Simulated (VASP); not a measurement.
# Ni5C2 in VASP: notebook

One slab, Ni5C2, is run at these levels: vdW-DF, vdW-DF2, optB88-vdW, optB86b-vdW, rev-vdW-DF2; tasks: single point.

All numbers are computed with VASP 6.6.1; they aren't measurements. Logs are shortened: lines on timing, memory, paths and dates and some standing lists are left out, and cuts for length are marked.

### Step 1. Starting point

The cell holds a slab with vacuum, 7 atoms: a = 2.492 Å, b = 2.492 Å, c = 23.486 Å, α = 90.00°, β = 90.00°, γ = 120.00°.

The cell was built by a generator and needn't be a form met in nature.

### Step 2. Single point, vdW-DF, collinear spin, ferromagnetic start

INCAR

```
SYSTEM = Ni5C2
PREC     = Accurate       ! precision mode
ENCUT    = 520            ! plane-wave cutoff, eV
EDIFF    = 1E-7           ! SCF threshold, eV
ISMEAR   = -1             ! smearing method
SIGMA    = 0.05           ! smearing width, eV
LREAL    = .False.        ! projectors in reciprocal space
LASPH    = .True.         ! aspherical terms in the spheres
NELM     = 150            ! most SCF steps
ALGO     = Normal         ! electronic algorithm
ISIF     = 2              ! what is computed and relaxed
LWAVE    = .False.        ! write WAVECAR
LCHARG   = .True.         ! write CHGCAR
ISPIN    = 2              ! spin polarisation
MAGMOM   = 1 1 1 1 1 0 0  ! initial moments
LORBIT   = 11             ! projections on sites
LMAXMIX  = 4              ! l up to which the mixer works
GGA      = RE             ! functional
LUSE_VDW = .True.       
AGGAC    = 0.0          
LELF     = .True.         ! ELF
LVHAR    = .True.       
LVACPOTAV= .True.
```

KPOINTS

```
regular mesh
0
Gamma
  12 12 1
  0 0 0
```

POSCAR

```
Ni5C2
1.0
    2.4920000000      0.0000000000      0.0000000000
   -1.2460000000      2.1581353062      0.0000000000
    0.0000000000      0.0000000000     23.4860000000
Ni C
5 2
Direct
    0.0000000000      0.0000000000      0.2767606234
    0.3333333333      0.6666666667      0.3633654092
    0.6666666667      0.3333333333      0.4499701950
    0.0000000000      0.0000000000      0.5365749808
    0.3333333333      0.6666666667      0.6231797667
    0.3333333333      0.6666666667      0.7232393766
    0.6666666667      0.3333333333      0.7232393766
```

Potentials or basis: VASP PAW PBE potentials, release 64 (Ni, C).

Launch:

```sh
cat potpaw_PBE.64/Ni/POTCAR potpaw_PBE.64/C/POTCAR > POTCAR
mpirun -np 1 vasp_std > vasp.out
```

OUTCAR:

```text
SYSTEM = Ni5C2
   PREC = Accurate
   ENCUT = 520
   EDIFF = 1E-7
   ISMEAR = -1
   LREAL = .False.
   LASPH = .True.
   NELM = 150
   ISIF = 2
   ISPIN = 2
   LORBIT = 11
   GGA = RE

 ion  position               nearest neighbor table
   1  0.000  0.000  0.277-   2 2.49   2 2.49   2 2.49
   2  0.333  0.667  0.363-   3 2.49   1 2.49   3 2.49   1 2.49   1 2.49   3 2.49
   3  0.667  0.333  0.450-   2 2.49   4 2.49   2 2.49   4 2.49   4 2.49   2 2.49
   4  0.000  0.000  0.537-   3 2.49   3 2.49   3 2.49   5 2.49   5 2.49   5 2.49
   5  0.333  0.667  0.623-   6 2.35   4 2.49   4 2.49   4 2.49
   6  0.333  0.667  0.723-   7 1.44   7 1.44   7 1.44   5 2.35
   7  0.667  0.333  0.723-   6 1.44   6 1.44   6 1.44

  LATTYP: Found a hexagonal cell.
 ALAT       =     2.4920000000
 C/A-ratio  =     9.4245585875

  Lattice vectors:

 A1 = (   2.4920000000,   0.0000000000,   0.0000000000)
 A2 = (  -1.2460000000,   2.1581353062,   0.0000000000)
 A3 = (   0.0000000000,   0.0000000000,  23.4860000000)

Analysis of symmetry for initial positions (statically):
=====================================================================
 Subroutine PRICEL returns:
 Original cell was already a primitive cell.

 Routine SETGRP: Setting up the symmetry group for a
 hexagonal supercell.

 Subroutine GETGRP returns: Found  6 space group operations
 (whereof  6 operations were pure point group operations)
 out of a pool of 24 trial point group operations.

The static configuration has the point symmetry C_3v.

Analysis of symmetry for dynamics (positions and initial velocities):
=====================================================================
 Subroutine PRICEL returns:
 Original cell was already a primitive cell.

 Routine SETGRP: Setting up the symmetry group for a
 hexagonal supercell.

 Subroutine GETGRP returns: Found  6 space group operations
 (whereof  6 operations were pure point group operations)
 out of a pool of 24 trial point group operations.

The dynamic configuration has the point symmetry C_3v.

Analysis of structural, dynamic, and magnetic symmetry:
=====================================================================
 Subroutine PRICEL returns:
 Original cell was already a primitive cell.

 Routine SETGRP: Setting up the symmetry group for a
 hexagonal supercell.

 Subroutine GETGRP returns: Found  6 space group operations
 (whereof  6 operations were pure point group operations)
 out of a pool of 24 trial point group operations.

The overall configuration has the point symmetry C_3v.

 Subroutine INISYM returns: Found  6 space group operations
 (whereof  6 operations are pure point group operations),
 and found     1 'primitive' translations

----------------------------------------------------------------------------------------

                                     Primitive cell

  volume of cell :     126.3094

  direct lattice vectors                    reciprocal lattice vectors
     2.492000000  0.000000000  0.000000000     0.401284109  0.231681488  0.000000000
    -1.246000000  2.158135306  0.000000000     0.000000000  0.463362977  0.000000000
     0.000000000  0.000000000 23.486000000     0.000000000  0.000000000  0.042578557

  length of vectors
     2.492000000  2.492000000 23.486000000     0.463362977  0.463362977  0.042578557

  position of ions in fractional coordinates (direct lattice)
     0.000000000  0.000000000  0.276760623
     0.333333333  0.666666667  0.363365409
     0.666666667  0.333333333  0.449970195
     0.000000000  0.000000000  0.536574981
     0.333333333  0.666666667  0.623179767
     0.333333333  0.666666667  0.723239377
     0.666666667  0.333333333  0.723239377

  ion indices of the primitive-cell ions
   primitive index   ion index
                 1           1
                 2           2
                 3           3
                 4           4
                 5           5
                 6           6
                 7           7

[... 45 lines left out ...]
  0.333333  0.250000  0.000000     12.000000
  0.333333  0.333333  0.000000      2.000000
   k-points           NKPTS =     19   k-points in BZ     NKDIM =     19   number of bands    NBANDS=     37
   number of dos      NEDOS =    301   number of ions     NIONS =      7
   total plane-waves  NPLWV =  72000
   dimension x,y,z NGX =    20 NGY =   20 NGZ =  180
   dimension x,y,z NGXF=    40 NGYF=   40 NGZF=  360
   ions per type =               5   2
   NGX,Y,Z   is equivalent  to a cutoff of  13.34, 13.34, 12.74 a.u.
   NGXF,Y,Z  is equivalent  to a cutoff of  26.68, 26.68, 25.48 a.u.
 SYSTEM =  Ni5C2
   PREC   = accura    normal or accurate (medium, high low for compatibility)
   ISTART =      0    job   : 0-new  1-cont  2-samecut
   ICHARG =      2    charge: 1-file 2-atom 10-const
   ISPIN  =      2    spin polarized calculation?
   LNONCOLLINEAR =      F non collinear calculations
   LSORBIT =      F    spin-orbit coupling
   LASPH  =      T    aspherical Exc in radial PAW
   ENCUT  =  520.0 eV  38.22 Ry    6.18 a.u.   4.63  4.63 43.67*2*pi/ulx,y,z
   NELM   =    150;   NELMIN=  2; NELMDL= -5     # of ELM steps
   EDIFF  = 0.1E-06   stopping-criterion for ELM
   LREAL  =      F    real-space projection
   EDIFFG = 0.1E-05   stopping-criterion for IOM
   NSW    =      0    number of steps for IOM
   IBRION =     -1    ionic relax: 0-MD 1-quasi-New 2-CG
   NFREE  =      0    steps in history (QN), initial steepest desc. (CG)
   ISIF   =      2    stress and relaxation
   ISYM   =      2    0-nonsym 1-usesym 2-fastsym
   POTIM  = 0.5000    time-step for ionic-motion
   TEBEG  =    0.0;   TEEND  =   0.0 temperature during run
   PSTRESS=    0.0 pullay stress
   NELECT =      58.0000    total number of electrons
   NUPDOWN=      -1.0000    fix difference up-down
   EMIN   =  10.00;   EMAX   =-10.00  energy-range for DOS
   EFERMI =   0.00;   METHOD = LEGACY
   ISMEAR =    -1;   SIGMA  =   0.05  broadening in eV -4-tet -1-fermi 0-gaus
   EFERMI_NEDOS =   21; number of points for ismear=-14 and -15
   IALGO  =     38    algorithm
   IMIX   =      4    mixing-type and parameters
     AMIX     =   0.40;   BMIX     =  1.00
     AMIX_MAG =   1.60;   BMIX_MAG =  1.00
  volume/ion in A,a.u.               =      18.04       121.77
  Fermi-wavevector in a.u.,A,eV,Ry     =   1.263006  2.386736 21.703814  1.595185
  Thomas-Fermi vector in A             =   2.396385
   LORBIT       =     11    0 simple, 1 ext, 2 COOP (PROOUT), +10 PAW based schemes
   GGA     = RE    functional components
   LHFCALC =     F    Hartree Fock is set to
   AEXX    =    0.0000 exact exchange contribution
   IVDW_NL    =     1    kernel type
   BPARAM     = 6.3000
   IVDW    =     0    specifies the selected vdW correction
   LEPSILON=     F    determine dielectric tensor
   LRPA    =     F    only Hartree local field effects (RPA)
 spin polarized calculation
  energy-cutoff  :      520.00
  volume of cell :      126.31
 maximum number of plane-waves:      3438
 NGX is ok and might be reduce to    20
   NGX =  9   NGY =  9   NGZ = 87

 number of electron      58.0000007 magnetization       3.2028866

 Free energy of the ion-electron system (eV)
  ---------------------------------------------------
  ext. energy  EPLUGINS =         0.00000000
  ---------------------------------------------------
  free energy    TOTEN  =       -23.34518087 eV

  energy without entropy =      -23.26689301  energy(sigma->0) =      -23.30603694

 E-fermi :   2.8894     XC(G=0):  -7.9233

 val. band max:        2.8862789281   @ k =   0.3333   0.2500   0.0000
 cond. band min:       2.8926729592   @ k =   0.3333  -0.0000   0.0000
 fundamental gap:      0.0063940311
 Fermi energy:         2.8893511435

 spin component 1

 k-point     1 :       0.0000    0.0000    0.0000
  band No.  band energies     occupation
      1     -17.2928      1.00000
      2      -6.2737      1.00000
      3      -5.5276      1.00000
      4      -4.5168      1.00000
      5      -3.1954      1.00000
      6      -2.1284      1.00000
[... 749 lines left out ...]
     36       8.8330      0.00000
     37       9.8909      0.00000
 Fermi energy:         2.8893511435

 spin component 2

 k-point     1 :       0.0000    0.0000    0.0000
  band No.  band energies     occupation
      1     -17.2878      1.00000
      2      -6.2831      1.00000
      3      -5.5724      1.00000
      4      -4.5563      1.00000
      5      -3.1879      1.00000
      6      -1.9425      1.00000
[... 749 lines left out ...]
     36       9.0417      0.00000
     37      10.1250      0.00000

------------------------ aborting loop because EDIFF is reached ----------------------------------------

  FORCE on cell =-STRESS in cart. coord.  units (eV):
  Direction    XX          YY          ZZ          XY          YZ          ZX
  --------------------------------------------------------------------------------------
  -------------------------------------------------------------------------------------
  Total        2.0654225      2.0654225      1.9511426      0.0000000      0.0000000      0.0000000
  in kB       26.1989402     26.1989402     24.7493518      0.0000000      0.0000000      0.0000000
  external PRESSURE =      25.7157441 kB  Pullay stress =       0.0000000 kB

 VOLUME and BASIS-vectors are now :
 -----------------------------------------------------------------------------
  energy-cutoff  :      520.00
  volume of cell :      126.31
      direct lattice vectors                 reciprocal lattice vectors
     2.492000000  0.000000000  0.000000000     0.401284109  0.231681488  0.000000000
    -1.246000000  2.158135306  0.000000000     0.000000000  0.463362977  0.000000000
     0.000000000  0.000000000 23.486000000     0.000000000  0.000000000  0.042578557

 POSITION                                       TOTAL-FORCE (eV/Angst)
 -----------------------------------------------------------------------------------
      0.00000      0.00000      6.50000         0.000000     -0.000000     -0.140986
     -0.00000      1.43876      8.53400         0.000000     -0.000000     -0.102234
      1.24600      0.71938     10.56800        -0.000000      0.000000      0.020646
      0.00000      0.00000     12.60200         0.000000     -0.000000      0.038836
     -0.00000      1.43876     14.63600        -0.000000      0.000000      0.019891
     -0.00000      1.43876     16.98600         0.000000     -0.000000     -0.039193
      1.24600      0.71938     16.98600         0.000000     -0.000000      0.203039
 -----------------------------------------------------------------------------------
    total drift:                                0.000001     -0.000001     -0.002424

  FREE ENERGIE OF THE ION-ELECTRON SYSTEM (eV)
  ---------------------------------------------------
  free  energy   TOTEN  =       -23.3451808692 eV

  energy  without entropy=      -23.2668930114  energy(sigma->0) =      -23.30603694

Total vdW correction in eV:     10.4846597

 total charge

# of ion       s       p       d       tot
------------------------------------------
    1        0.487   0.366   8.333   9.186
    2        0.490   0.478   8.346   9.314
    3        0.497   0.482   8.343   9.322
    4        0.491   0.483   8.340   9.314
    5        0.470   0.410   8.392   9.271
    6        0.856   1.781   0.000   2.638
    7        0.861   1.759   0.000   2.620
--------------------------------------------------
tot          4.152   5.759  41.754  51.665

 magnetization (x)

# of ion       s       p       d       tot
------------------------------------------
    1       -0.004  -0.021   0.690   0.665
    2       -0.008  -0.026   0.712   0.679
    3       -0.005  -0.024   0.681   0.652
    4       -0.007  -0.023   0.689   0.659
    5       -0.003  -0.022   0.623   0.598
    6       -0.001  -0.014   0.000  -0.015
    7        0.002   0.020   0.000   0.021
--------------------------------------------------
tot         -0.026  -0.111   3.395   3.258
```

Wall time 10 min (1 thread of Intel Xeon 6975P-C (Granite Rapids), shared host); peak memory 0.76 GiB.

Results:

```
Free energy                                           : -23.3452 eV
Largest force                                         : 0.203 eV/Å
Band gap on the k mesh                                : none (metal or under the smearing width)
Net moment                                            : 3.20 μB per cell
Site moments                                          : Ni +0.67, +0.68, +0.65, +0.66, +0.60; C -0.01, +0.02 μB
Valence electrons inside the program's atomic spheres : Ni 9.19, 9.31, 9.32, 9.27; C 2.64, 2.62
```

Forces on the atoms (eV/Å):
```
Ni   0.000  0.000 -0.141
Ni   0.000  0.000 -0.102
Ni   0.000  0.000  0.021
Ni   0.000  0.000  0.039
Ni   0.000  0.000  0.020
C    0.000  0.000 -0.039
C    0.000  0.000  0.203
```

Caveat: the PAW data sets were made with another functional, which shifts forces and pressure a little.

### Step 3. Single point, vdW-DF2, collinear spin, ferromagnetic start

INCAR, as its differences from that of step 2:

```diff
@@ -17,5 +17,6 @@
 LMAXMIX  = 4              ! l up to which the mixer works
-GGA      = RE             ! functional
+GGA      = ML             ! functional
 LUSE_VDW = .True.       
 AGGAC    = 0.0          
+ZAB_VDW  = -1.8867      
 LELF     = .True.         ! ELF
```

KPOINTS is that of step 2.

POSCAR is that of step 2.

Potentials or basis: VASP PAW PBE potentials, release 64 (Ni, C).

Launch:

```sh
cat potpaw_PBE.64/Ni/POTCAR potpaw_PBE.64/C/POTCAR > POTCAR
mpirun -np 1 vasp_std > vasp.out
```

Wall time 11 min (1 thread of Intel Xeon 6975P-C (Granite Rapids), shared host); peak memory 0.76 GiB.

The run converged. Its results:

* Free energy: -24.4551 eV
* Largest force: 0.384 eV/Å
* Band gap on the k mesh: none (metal or under the smearing width)
* Net moment: 2.98 μB per cell
* Site moments: Ni +0.62, +0.64, +0.61, +0.56; C -0.01, +0.02 μB
* Valence electrons inside the program's atomic spheres: Ni 9.21, 9.34, 9.35, 9.30; C 2.65, 2.63

Forces on the atoms (eV/Å):
```
Ni   0.000  0.000 -0.332
Ni   0.000  0.000 -0.094
Ni   0.000  0.000  0.023
Ni   0.000  0.000  0.019
Ni   0.000  0.000 -0.036
C    0.000  0.000  0.037
C    0.000  0.000  0.384
```

Levels at points of the mesh, in eV from the Fermi level:
Spin up:
| k point | band 27 | band 28 | band 29 | band 30 | band 31 | band 32 | band 33 | band 34 |
| --- | --- | --- | --- | --- | --- | --- | --- | --- |
| (0.00, 0.00, 0.00) | -1.17 | -0.95 | -0.95 | -0.68 | -0.68 | -0.55 | -0.55 | -0.06 |
| (0.50, 0.00, 0.00) | -0.45 | -0.34 | -0.30 | 0.20 | 1.13 | 1.99 | 2.54 | 2.79 |
Spin down:
```tsv
k point	band 24	band 25	band 26	band 27	band 28	band 29
(0.00, 0.00, 0.00)	-0.75	-0.75	-0.67	-0.67	-0.44	-0.44
(0.50, 0.00, 0.00)	0.13	0.17	0.18	0.28	0.35	0.40
```

Caveat: the PAW data sets were made with another functional, which shifts forces and pressure a little.

### Step 4. Single point, optB88-vdW, collinear spin, ferromagnetic start

INCAR, as its differences from that of step 3:

```diff
@@ -17,6 +17,7 @@
 LMAXMIX  = 4              ! l up to which the mixer works
-GGA      = ML             ! functional
+GGA      = BO             ! functional
 LUSE_VDW = .True.       
 AGGAC    = 0.0          
-ZAB_VDW  = -1.8867      
+PARAM1   = 0.1833333333 
+PARAM2   = 0.22         
 LELF     = .True.         ! ELF
```

KPOINTS is that of step 3.

POSCAR is that of step 3.

Launch:

```sh
cat potpaw_PBE.64/Ni/POTCAR potpaw_PBE.64/C/POTCAR > POTCAR
mpirun -np 1 vasp_std > vasp.out
```

Run time: 16 min. Hardware: 1 thread of Intel Xeon 6975P-C (Granite Rapids), shared host; peak memory 0.76 GiB.

It converged, with:

```
Free energy                                           : -27.9422 eV
Largest force                                         : 0.188 eV/Å
Band gap on the k mesh                                : none (metal or under the smearing width)
Net moment                                            : 3.14 μB per cell
Site moments                                          : Ni +0.65, +0.67, +0.64, +0.58; C -0.01, +0.02 μB
Valence electrons inside the program's atomic spheres : Ni 9.19, 9.32, 9.33, 9.28; C 2.63, 2.61
```

Forces on the atoms (eV/Å):
```
Ni   0.000  0.000  0.188
Ni   0.000  0.000 -0.099
Ni   0.000  0.000  0.023
Ni   0.000  0.000  0.033
Ni   0.000  0.000 -0.066
C    0.000  0.000 -0.178
C    0.000  0.000  0.098
```

Levels at points of the mesh, in eV from the Fermi level:
Spin up:
| k point | band 27 | band 28 | band 29 | band 30 | band 31 | band 32 | band 33 | band 34 |
| --- | --- | --- | --- | --- | --- | --- | --- | --- |
| (0.00, 0.00, 0.00) | -1.21 | -0.98 | -0.98 | -0.71 | -0.71 | -0.59 | -0.59 | -0.08 |
| (0.50, 0.00, 0.00) | -0.49 | -0.38 | -0.34 | 0.10 | 1.04 | 1.91 | 2.45 | 2.68 |
Spin down:
```csv
k point,band 22,band 23,band 24,band 25,band 26,band 27,band 28,band 29,band 30,band 31
"(0.00, 0.00, 0.00)",-1.34,-1.33,-0.70,-0.70,-0.62,-0.62,-0.40,-0.40,-0.09,-0.09
"(0.50, 0.00, 0.00)",-0.27,-0.01,0.15,0.15,0.20,0.29,0.36,0.37,0.42,1.29
```

Caveat: the PAW data sets were made with another functional, which shifts forces and pressure a little.

[end of part 1 of 2]
